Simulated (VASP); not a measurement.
Data:

```
CELL_PARAMETERS angstrom
      0.00000     2.44888     2.44888
      2.44888     0.00000     2.44888
      2.44888     2.44888     0.00000
ATOMIC_POSITIONS crystal
  Eu 0.00000 0.00000 0.00000
  O  0.48469 0.51531 0.51531
```

Level of theory: PBEsol GGA, VASP's PBE PAW potentials (set 64) (plane waves; VASP 6.6.1). Numerical set-up: 600 eV cut-off, 8×8×8 Γ-centred mesh, Gaussian smearing of 0.050 eV, potentials Eu_2 O.

The 4f electrons are frozen in the core of the lanthanide potential, so 4f levels, which can set the real gap, and their magnetism are missing.

Give the force on each atom (eV/Å).

```json
[
 {"atom": "Eu1", "Fx": "0.161", "Fy": "0.000", "Fz": "0.000"},
 {"atom": "O2", "Fx": "-0.161", "Fy": "0.000", "Fz": "0.000"}
]
```

Give the stress tensor in GPa (positive for a compressed cell).

```
 0.79   0.00   0.00
 0.00  -0.33   0.00
 0.00   0.00  -0.33
```
The pressure is its mean diagonal, 0.04 GPa.

The compound is EuO in the rock salt structure. This cell was strained or had an atom moved on purpose.
